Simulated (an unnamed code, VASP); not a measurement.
# TaTe in VASP and in the unnamed code

INCAR

```
ALGO     = Normal         # electronic algorithm
EDIFF    = 1E-6           # SCF threshold, eV
EDIFFG   = -0.001         # ionic threshold
ENCUT    = 600            # plane-wave cutoff, eV
GGA      = PE             # functional
IBRION   = 2              # ionic algorithm
ISIF     = 3              # what is computed and relaxed
ISMEAR   = -1             # smearing method
LASPH    = True           # aspherical terms in the spheres
LCHARG   = False          # write CHGCAR
LREAL    = False          # projectors in reciprocal space
LWAVE    = False          # write WAVECAR
NELM     = 100            # most SCF steps
NSW      = 80             # ionic steps
PREC     = Accurate       # precision mode
SIGMA    = 0.15           # smearing width, eV
```

File KPOINTS:

```
k-points
0
Gamma
  12 12 12
```

The input POSCAR:

```
TaTe
1.0
    0.0000000000      2.8494705433      2.8494705433
    2.8494705433      0.0000000000      2.8494705433
    2.8494705433      2.8494705433      0.0000000000
Ta Te
1 1
Direct
    0.0000000000      0.0000000000      0.0000000000
    0.5000000000      0.5000000000      0.5000000000
```

Input for the unnamed code:

```yaml
crystal:
  lattice:
    - [0.0, 2.8494705433, 2.8494705433]
    - [2.8494705433, 0.0, 2.8494705433]
    - [2.8494705433, 2.8494705433, 0.0]
  atoms:
    - { symbol: Ta, position: [0.0, 0.0, 0.0] }
    - { symbol: Te, position: [0.5, 0.5, 0.5] }
basis:
  ecutwfc: 420
kpoints:
  mp_grid: { grid: [12, 12, 12] }
hamiltonian:
  xc: pbe
scf:
  occupations: { method: fermi_dirac, width: 0.15 }
output:
  forces: true
  stress: true
  eigenvalues: true
relax:
  adjacent_minimum: "off"
  f_tol: 0.001
  max_steps: 60
  cell: { stress_tol: 0.01 }
```

Alike in both runs: task relaxation of cell and atoms; functional PBE; k mesh 12 × 12 × 12; occupations fermi-dirac, width 0.15 eV; no spin polarisation.

|  | VASP | unnamed code |
| --- | --- | --- |
| version | VASP 6.6.1 | unnamed code |
| potentials or method | VASP PAW PBE potentials, release 64 (Ta_pv, Te) | scalar-relativistic, plane waves, PAW |
| plane-wave cutoff (eV) | 600 | 420 |
| valence electrons in the cell | 17 | 29 |

```tsv
	VASP	unnamed code	unnamed code less VASP
gap on the k mesh at the Fermi level, each at its own relaxed structure (eV)	none	none	-
relaxed volume (Å³/atom)	23.27	23.26	-0.013
relaxed cell length with the largest relative difference (Å)	4.037	4.037	-0.0007
```

A gap of «none» marks a metal or a gap that the smearing closes. The two sets of potentials don't hold the same shells in valence.

Caveats: the bands computed are all filled at some k points, so no gap is given. The runs have no spin-orbit coupling, so splittings on Ta, Te are missing.
